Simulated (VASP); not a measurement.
# BAs (F-43m) in VASP: notebook

Runs on BAs. Level: HSE06. Tasks: single point.

Everything below comes from runs of VASP 6.6.1. Logs are shortened: lines on timing, memory, paths and dates and some standing lists are left out, and cuts for length are marked.

## Step 1: The cell of the first run

Symmetry: F-43m, No. 216, cubic system. The conventional cell has a = 4.799 Å, b = 4.799 Å, c = 4.799 Å, α = 90.00°, β = 90.00°, γ = 90.00°. Within 2.8 Å of As (site symmetry -43m) lie 4 B at 2.08 Å. B (site symmetry -43m) has 4 As at 2.08 Å within 2.8 Å.

## Step 2: Single point, HSE06

The input, POSCAR:

```
BAs
1.0
    0.0000000000      2.3995875126      2.3995875126
    2.3995875126      0.0000000000      2.3995875126
    2.3995875126      2.3995875126      0.0000000000
As B
1 1
Direct
    0.7500000000      0.7500000000      0.7500000000
    0.0000000000      0.0000000000      0.0000000000
```

The input, INCAR.step1:

```
PREC = Accurate ; ENCUT = 520
EDIFF = 1E-5 ; ISMEAR = -1
SIGMA = 0.02 ; LREAL = False
LASPH = True ; NELM = 60
ALGO = Normal ; ISIF = 2
LWAVE = True ; GGA = PE
NBANDS = 11 ; LUSENCCL = False
```

The input, INCAR.step2:

```
PREC = Accurate ; ENCUT = 520
EDIFF = 1E-6 ; ISMEAR = -1
SIGMA = 0.02 ; LREAL = False
LASPH = True ; NELM = 60
ALGO = Normal ; ISIF = 2
LWAVE = False ; LCHARG = True
GGA = PE ; LHFCALC = True
HFSCREEN = 0.2079 ; PRECFOCK = Normal
LELF = True ; LVHAR = True
ISTART = 1 ; NBANDS = 11
LUSENCCL = False
```

The input, KPOINTS:

```
Automatic mesh
0
Gamma
  7 7 7
```

Potentials or basis: VASP PAW PBE potentials, release 64 (As, B).

Run with:

```console
> cat potpaw_PBE.64/As/POTCAR potpaw_PBE.64/B/POTCAR > POTCAR
> cp INCAR.step1 INCAR
> mpirun -np 1 vasp_std > vasp.out
> cp INCAR.step2 INCAR
> mpirun -np 1 vasp_std > vasp.out
```

OUTCAR:

```text
PREC = Accurate
   ENCUT = 520
   EDIFF = 1E-6
   ISMEAR = -1
   LREAL = False
   LASPH = True
   NELM = 60
   ISIF = 2
   GGA = PE
   LHFCALC = True
   HFSCREEN = 0.2079
   PRECFOCK = Normal
   ISTART = 1

 ion  position               nearest neighbor table
   1  0.750  0.750  0.750-   2 2.08   2 2.08   2 2.08   2 2.08
   2  0.000  0.000  0.000-   1 2.08   1 2.08   1 2.08   1 2.08

  LATTYP: Found a face centered cubic cell.
 ALAT       =     4.7991750252

  Lattice vectors:

 A1 = (   0.0000000000,   2.3995875126,   2.3995875126)
 A2 = (   2.3995875126,   0.0000000000,   2.3995875126)
 A3 = (   2.3995875126,   2.3995875126,   0.0000000000)

Analysis of symmetry for initial positions (statically):
=====================================================================
 Subroutine PRICEL returns:
 Original cell was already a primitive cell.

 Routine SETGRP: Setting up the symmetry group for a
 face centered cubic supercell.

 Subroutine GETGRP returns: Found 24 space group operations
 (whereof 24 operations were pure point group operations)
 out of a pool of 48 trial point group operations.

The static configuration has the point symmetry T_d .

Analysis of symmetry for dynamics (positions and initial velocities):
=====================================================================
 Subroutine PRICEL returns:
 Original cell was already a primitive cell.

 Routine SETGRP: Setting up the symmetry group for a
 face centered cubic supercell.

 Subroutine GETGRP returns: Found 24 space group operations
 (whereof 24 operations were pure point group operations)
 out of a pool of 48 trial point group operations.

The dynamic configuration has the point symmetry T_d .

 Subroutine INISYM returns: Found 24 space group operations
 (whereof 24 operations are pure point group operations),
 and found     1 'primitive' translations

----------------------------------------------------------------------------------------

                                     Primitive cell

  volume of cell :      27.6337

  direct lattice vectors                    reciprocal lattice vectors
     0.000000000  2.399587513  2.399587513    -0.208369146  0.208369146  0.208369146
     2.399587513  0.000000000  2.399587513     0.208369146 -0.208369146  0.208369146
     2.399587513  2.399587513  0.000000000     0.208369146  0.208369146 -0.208369146

  length of vectors
     3.393529204  3.393529204  3.393529204     0.360905947  0.360905947  0.360905947

  position of ions in fractional coordinates (direct lattice)
     0.750000000  0.750000000  0.750000000
     0.000000000  0.000000000  0.000000000

  ion indices of the primitive-cell ions
   primitive index   ion index
                 1           1
                 2           2

----------------------------------------------------------------------------------------

 KPOINTS: Automatic mesh

Automatic generation of k-mesh.
 Grid dimensions read from file:
 generate k-points for:    7    7    7

 Generating k-lattice:

  Cartesian coordinates                     Fractional coordinates (reciprocal lattice)
    -0.029767021  0.029767021  0.029767021     0.142857143  0.000000000  0.000000000
     0.029767021 -0.029767021  0.029767021     0.000000000  0.142857143  0.000000000
     0.029767021  0.029767021 -0.029767021     0.000000000  0.000000000  0.142857143

  Length of vectors
     0.051557992  0.051557992  0.051557992

  Shift w.r.t. Gamma in fractional coordinates (k-lattice)
     0.000000000  0.000000000  0.000000000

 Subroutine IBZKPT returns following result:
 ===========================================

 Found     20 irreducible k-points:

 Following reciprocal coordinates:
            Coordinates               Weight
  0.000000  0.000000  0.000000      1.000000
  0.142857  0.000000  0.000000      8.000000
  0.285714  0.000000  0.000000      8.000000
  0.428571  0.000000  0.000000      8.000000
  0.142857  0.142857  0.000000      6.000000
  0.285714  0.142857  0.000000     24.000000
[... 12 lines left out ...]
 -0.428571  0.428571  0.142857     24.000000
 -0.285714  0.428571  0.142857     24.000000
   k-points           NKPTS =     20   k-points in BZ     NKDIM =    343   number of bands    NBANDS=     11
   number of dos      NEDOS =    301   number of ions     NIONS =      2
   total plane-waves  NPLWV =  21952
   dimension x,y,z NGX =    28 NGY =   28 NGZ =   28
   dimension x,y,z NGXF=    56 NGYF=   56 NGZF=   56
   ions per type =               1   1
   NGX,Y,Z   is equivalent  to a cutoff of  13.72, 13.72, 13.72 a.u.
   NGXF,Y,Z  is equivalent  to a cutoff of  27.43, 27.43, 27.43 a.u.
 SYSTEM =  unknown system
   PREC   = accura    normal or accurate (medium, high low for compatibility)
   ISTART =      1    job   : 0-new  1-cont  2-samecut
   ICHARG =      0    charge: 1-file 2-atom 10-const
   ISPIN  =      1    spin polarized calculation?
   LNONCOLLINEAR =      F non collinear calculations
   LSORBIT =      F    spin-orbit coupling
   LASPH  =      T    aspherical Exc in radial PAW
   ENCUT  =  520.0 eV  38.22 Ry    6.18 a.u.   6.31  6.31  6.31*2*pi/ulx,y,z
   NELM   =     60;   NELMIN=  2; NELMDL=  0     # of ELM steps
   EDIFF  = 0.1E-05   stopping-criterion for ELM
   LREAL  =      F    real-space projection
   EDIFFG = 0.1E-04   stopping-criterion for IOM
   NSW    =      0    number of steps for IOM
   IBRION =     -1    ionic relax: 0-MD 1-quasi-New 2-CG
   NFREE  =      0    steps in history (QN), initial steepest desc. (CG)
   ISIF   =      2    stress and relaxation
   ISYM   =      3    0-nonsym 1-usesym 2-fastsym
   POTIM  = 0.5000    time-step for ionic-motion
   TEBEG  =    0.0;   TEEND  =   0.0 temperature during run
   PSTRESS=    0.0 pullay stress
   NELECT =       8.0000    total number of electrons
   NUPDOWN=      -1.0000    fix difference up-down
   EMIN   =  10.00;   EMAX   =-10.00  energy-range for DOS
   EFERMI =   0.00;   METHOD = LEGACY
   ISMEAR =    -1;   SIGMA  =   0.02  broadening in eV -4-tet -1-fermi 0-gaus
   EFERMI_NEDOS =   21; number of points for ismear=-14 and -15
   IALGO  =     38    algorithm
   IMIX   =      1    mixing-type and parameters
     AMIX     =   0.40;   BMIX     =  1.00
     AMIX_MAG =   1.60;   BMIX_MAG =  1.00
  volume/ion in A,a.u.               =      13.82        93.24
  Fermi-wavevector in a.u.,A,eV,Ry     =   1.082991  2.046556 15.957862  1.172870
  Thomas-Fermi vector in A             =   2.219046
   LORBIT       =      0    0 simple, 1 ext, 2 COOP (PROOUT), +10 PAW based schemes
   GGA     = PE    functional components
   LHFCALC =     T    Hartree Fock is set to
   PRECFOCK=normal    Normal, Fast or Accurate (Low or Medium for compatibility)
   ENCUT4O =  -1.0   cutoff for four orbital integrals eV
   NKREDX  =     1    reduce k-point grid by
   NKREDY  =     1    reduce k-point grid by
   NKREDZ  =     1    reduce k-point grid by
   AEXX    =    0.2500 exact exchange contribution
   HFSCREEN=    0.2079 screening length (either q_TF or 0.3 A-1)
   HFSCREENC=   0.2079 screening length for correlation (either q_TF or 0.3 A-1)
   ENCUTFOCK=  -1.0 apply spherical cutoff to Coloumb kernel
   IVDW    =     0    specifies the selected vdW correction
   LEPSILON=     F    determine dielectric tensor
   LRPA    =     F    only Hartree local field effects (RPA)
 non-spin polarized calculation
  energy-cutoff  :      520.00
  volume of cell :       27.63
 maximum number of plane-waves:       757
 NGX is ok and might be reduce to    28
  NGX = 20; NGY = 20; NGZ = 20

 number of electron       8.0000000 magnetization

 Free energy of the ion-electron system (eV)
  ---------------------------------------------------
  ext. energy  EPLUGINS =         0.00000000
  ---------------------------------------------------
  free energy    TOTEN  =       -13.24991527 eV

  energy without entropy =      -13.24991527  energy(sigma->0) =      -13.24991527

 E-fermi :   6.0144     XC(G=0):  -8.7152

 val. band max:        5.5630570766   @ k =   0.0000   0.0000   0.0000
 cond. band min:       7.4320186229   @ k =   0.4286   0.4286   0.0000
 fundamental gap:      1.8689615463
 Fermi energy:         6.0144298375

 k-point     1 :       0.0000    0.0000    0.0000
  band No.  band energies     occupation
      1     -11.2578      2.00000
      2       5.5631      2.00000
      3       5.5631      2.00000
      4       5.5631      2.00000
      5       9.6552      0.00000
      6       9.6552      0.00000
      7       9.6552      0.00000
      8      11.2420      0.00000
      9      16.1092      0.00000
     10      19.5511      0.00000
     11      19.5511      0.00000

 k-point     2 :       0.1429    0.0000    0.0000
  band No.  band energies     occupation
      1     -10.8942      2.00000
      2       3.0203      2.00000
      3       5.0001      2.00000
      4       5.0001      2.00000
      5       9.7507      0.00000
      6      10.4031      0.00000
      7      10.4031      0.00000
      8      12.8642      0.00000
      9      17.3402      0.00000
     10      18.0198      0.00000
     11      18.0198      0.00000

 k-point     3 :       0.2857    0.0000    0.0000
  band No.  band energies     occupation
      1      -9.8484      2.00000
      2      -0.6674      2.00000
      3       4.1541      2.00000
      4       4.1541      2.00000
      5       9.3339      0.00000
      6      11.2349      0.00000
      7      11.2349      0.00000
      8      15.0684      0.00000
      9      17.9069      0.00000
     10      18.0646      0.00000
     11      18.0646      0.00000

 k-point     4 :       0.4286    0.0000    0.0000
  band No.  band energies     occupation
      1      -8.4509      2.00000
      2      -3.5113      2.00000
      3       3.6641      2.00000
      4       3.6641      2.00000
      5       9.0659      0.00000
      6      11.2643      0.00000
      7      11.2643      0.00000
      8      15.5711      0.00000
      9      19.1006      0.00000
     10      20.4131      0.00000
     11      20.4131      0.00000

 k-point     5 :       0.1429    0.1429    0.0000
  band No.  band energies     occupation
      1     -10.7719      2.00000
      2       3.6276      2.00000
      3       4.0948      2.00000
      4       4.0948      2.00000
      5       8.7652      0.00000
      6      11.6335      0.00000
      7      11.6335      0.00000
      8      12.2745      0.00000
      9      16.3968      0.00000
     10      17.8683      0.00000
     11      20.0623      0.00000
[... 155 lines left out ...]
 k-point    17 :       0.4286    0.2857    0.1429
  band No.  band energies     occupation
      1      -8.9369      2.00000
      2      -0.9026      2.00000
      3       1.0094      2.00000
      4       2.8712      2.00000
      5       9.8098      0.00000
      6      11.7899      0.00000
      7      12.2708      0.00000
      8      14.6529      0.00000
      9      17.9043      0.00000
     10      20.3978      0.00000
     11      21.9260      0.00000

 k-point    18 :      -0.4286    0.2857    0.1429
  band No.  band energies     occupation
      1      -7.6120      2.00000
      2      -2.9589      2.00000
      3       0.2570      2.00000
      4       2.0560      2.00000
      5      10.4934      0.00000
      6      11.5063      0.00000
      7      13.6671      0.00000
      8      15.5398      0.00000
      9      17.5007      0.00000
     10      20.5373      0.00000
     11      22.6747      0.00000

 k-point    19 :      -0.4286    0.4286    0.1429
  band No.  band energies     occupation
      1      -7.0422      2.00000
      2      -3.0381      2.00000
      3       0.2227      2.00000
      4       0.7971      2.00000
      5       9.4930      0.00000
      6      10.1470      0.00000
      7      14.7580      0.00000
      8      17.2019      0.00000
      9      18.7735      0.00000
     10      21.9578      0.00000
     11      23.4157      0.00000

 k-point    20 :      -0.2857    0.4286    0.1429
  band No.  band energies     occupation
      1      -6.6674      2.00000
      2      -3.2840      2.00000
      3      -0.7372      2.00000
      4       0.9523      2.00000
      5      10.2332      0.00000
      6      12.9476      0.00000
      7      13.9119      0.00000
      8      14.6415      0.00000
      9      18.2789      0.00000
     10      21.0605      0.00000
     11      23.4214      0.00000

------------------------ aborting loop because EDIFF is reached ----------------------------------------

  FORCE on cell =-STRESS in cart. coord.  units (eV):
  Direction    XX          YY          ZZ          XY          YZ          ZX
  --------------------------------------------------------------------------------------
  -------------------------------------------------------------------------------------
  Total       -0.4410512     -0.4410512     -0.4410512     -0.0000000      0.0000000      0.0000000
  in kB      -25.5717140    -25.5717140    -25.5717140     -0.0000000      0.0000000      0.0000000
  external PRESSURE =     -25.5717140 kB  Pullay stress =       0.0000000 kB

 VOLUME and BASIS-vectors are now :
 -----------------------------------------------------------------------------
  energy-cutoff  :      520.00
  volume of cell :       27.63
      direct lattice vectors                 reciprocal lattice vectors
     0.000000000  2.399587513  2.399587513    -0.208369146  0.208369146  0.208369146
     2.399587513  0.000000000  2.399587513     0.208369146 -0.208369146  0.208369146
     2.399587513  2.399587513  0.000000000     0.208369146  0.208369146 -0.208369146

 POSITION                                       TOTAL-FORCE (eV/Angst)
 -----------------------------------------------------------------------------------
      3.59938      3.59938      3.59938         0.000000      0.000000      0.000000
      0.00000      0.00000      0.00000        -0.000000     -0.000000     -0.000000
 -----------------------------------------------------------------------------------
    total drift:                               -0.000000      0.000000     -0.000000

  FREE ENERGIE OF THE ION-ELECTRON SYSTEM (eV)
  ---------------------------------------------------
  free  energy   TOTEN  =       -13.2499152708 eV

  energy  without entropy=      -13.2499152708  energy(sigma->0) =      -13.24991527
```

It took 29 min on 1 × NVIDIA H100 80GB with 1 thread of AMD EPYC 7R13 (Zen 3), shared host; peak memory 1.2 GiB.

What came out:

| Quantity | Value |
| --- | --- |
| Free energy | -13.2499 eV |
| Pressure | -2.6 GPa |
| Band gap on the k mesh | 1.87 eV (least direct gap 4.09 eV) |

Caveat: the PAW data sets were made with another functional, which shifts forces and pressure a little; an odd mesh through Γ misses points on the zone boundary, where band edges can lie.

## Step 3: Single point, HSE06

This run uses another cell than the first one, of 14.36 Å³/atom.

The input, POSCAR:

```
BAs
1.0
    0.0000000000      2.4305533475      2.4305533475
    2.4305533475      0.0000000000      2.4305533475
    2.4305533475      2.4305533475      0.0000000000
As B
1 1
Direct
    0.7500000000      0.7500000000      0.7500000000
    0.0000000000      0.0000000000      0.0000000000
```

The input, INCAR.step1:

```
SYSTEM = BAs
ALGO     = Normal         ! electronic algorithm
EDIFF    = 1E-5           ! SCF threshold, eV
ENCUT    = 520            ! plane-wave cutoff, eV
GGA      = PE             ! functional
ISIF     = 2              ! what is computed and relaxed
ISMEAR   = -1             ! smearing method
LASPH    = .TRUE.         ! aspherical terms in the spheres
LCHARG   = .FALSE.        ! write CHGCAR
LREAL    = .FALSE.        ! projectors in reciprocal space
LUSENCCL = .FALSE.      
LWAVE    = .TRUE.         ! write WAVECAR
NBANDS   = 11             ! bands
NELM     = 80             ! most SCF steps
PREC     = Accurate       ! precision mode
SIGMA    = 0.02           ! smearing width, eV
```

The input, INCAR.step2:

```
SYSTEM = BAs
ALGO     = Normal         ! electronic algorithm
EDIFF    = 1E-6           ! SCF threshold, eV
ENCUT    = 520            ! plane-wave cutoff, eV
GGA      = PE             ! functional
HFSCREEN = 0.2079         ! screening, 1/A
ISIF     = 2              ! what is computed and relaxed
ISMEAR   = -1             ! smearing method
ISTART   = 1            
LASPH    = .TRUE.         ! aspherical terms in the spheres
LCHARG   = .FALSE.        ! write CHGCAR
LHFCALC  = .TRUE.         ! exact exchange
LREAL    = .FALSE.        ! projectors in reciprocal space
LUSENCCL = .FALSE.      
LWAVE    = .FALSE.        ! write WAVECAR
NBANDS   = 11             ! bands
NELM     = 80             ! most SCF steps
PREC     = Accurate       ! precision mode
PRECFOCK = Normal       
SIGMA    = 0.02           ! smearing width, eV
```

The input, KPOINTS:

```
k-points
0
G
  7 7 7
  0 0 0
```

Potentials or basis: VASP PAW PBE potentials, release 64 (As, B).

Run with:

```console
> cat potpaw_PBE.64/As/POTCAR potpaw_PBE.64/B/POTCAR > POTCAR
> cp INCAR.step1 INCAR
> mpirun -np 1 vasp_std > vasp.out
> cp INCAR.step2 INCAR
> mpirun -np 1 vasp_std > vasp.out
```

Run time: 19 min. Hardware: 1 × NVIDIA H100 80GB with 1 thread of AMD EPYC 7R13 (Zen 3), shared host; peak memory 1.2 GiB.

The run converged. Its results:

```yaml
Free_energy: -13.2159 eV
Pressure: -7.4 GPa
Band_gap_on_the_k_mesh: 1.91 eV (least direct gap 4.04 eV)
```

Levels at points of the mesh, in eV from the valence-band top:
```tsv
k point	band 1	band 2	band 3	band 4	band 5	band 6	band 7	band 8
(0.00, 0.00, 0.00)	-16.46	0.00	0.00	0.00	4.04	4.04	4.04	5.16
```

Caveat: the cell stands under tension; the PAW data sets were made with another functional, which shifts forces and pressure a little; an odd mesh through Γ misses points on the zone boundary, where band edges can lie.
